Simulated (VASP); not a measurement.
OSZICAR of a VASP run on Co (space group Fm-3m):

OSZICAR:
```
       N       E                     dE             d eps       ncg     rms          rms(c)
DAV:   1     0.158514051257E+02    0.15851E+02   -0.35553E+03  9368   0.974E+02
DAV:   2    -0.770315675282E+01   -0.23555E+02   -0.22764E+02  9307   0.138E+02
DAV:   3    -0.804691609713E+01   -0.34376E+00   -0.34257E+00 10581   0.217E+01
DAV:   4    -0.805158379619E+01   -0.46677E-02   -0.46645E-02 10750   0.224E+00
DAV:   5    -0.805172922501E+01   -0.14543E-03   -0.14526E-03 11127   0.329E-01    0.107E+01
DAV:   6    -0.718945395031E+01    0.86228E+00   -0.14991E+01  9723   0.609E+01    0.526E+00
DAV:   7    -0.702774198983E+01    0.16171E+00   -0.17033E+00  9787   0.196E+01    0.270E+00
DAV:   8    -0.701812652419E+01    0.96155E-02   -0.21561E-02 11751   0.138E+00    0.146E+00
DAV:   9    -0.701084993309E+01    0.72766E-02   -0.84803E-03 11386   0.938E-01    0.480E-01
DAV:  10    -0.701060969726E+01    0.24024E-03   -0.63380E-03 10449   0.847E-01    0.279E-01
DAV:  11    -0.701104984026E+01   -0.44014E-03   -0.41359E-04 10220   0.206E-01    0.624E-02
DAV:  12    -0.701106349704E+01   -0.13657E-04   -0.10402E-05 11830   0.393E-02    0.310E-02
DAV:  13    -0.701107276199E+01   -0.92650E-05   -0.66496E-06 10780   0.241E-02    0.317E-03
DAV:  14    -0.701107357109E+01   -0.80910E-06   -0.66680E-08  6150   0.385E-03    0.449E-04
DAV:  15    -0.701107357347E+01   -0.23763E-08   -0.50861E-09  4755   0.917E-04
   1 F= -.74421666E+01 E0= -.74421666E+01  d E =0.000000E+00  mag=     1.6070
```

Task: Which electronic solver shows in the log?

Result: It is blocked Davidson (ALGO = Normal, or the opening steps of other solvers). The INCAR had ALGO = Normal.

Task: How was spin treated?

Result: Collinear spin (ISPIN = 2): the summary line carries one mag value, 1.61 μB in the cell.

Task: Can the final energy be trusted as converged?

Result: The calculation finished and met its thresholds. It stopped with EDIFF = 1E-7, NELM = 100 (PBE GGA with D3 dispersion (Becke-Johnson damping), plane waves, VASP's PBE PAW potentials (set 64)).

The structure comes from a measured Co entry (Fm-3m) of the Crystallography Open Database, whose conditions weren't checked. It was relaxed first, which changed the volume by -6 %.
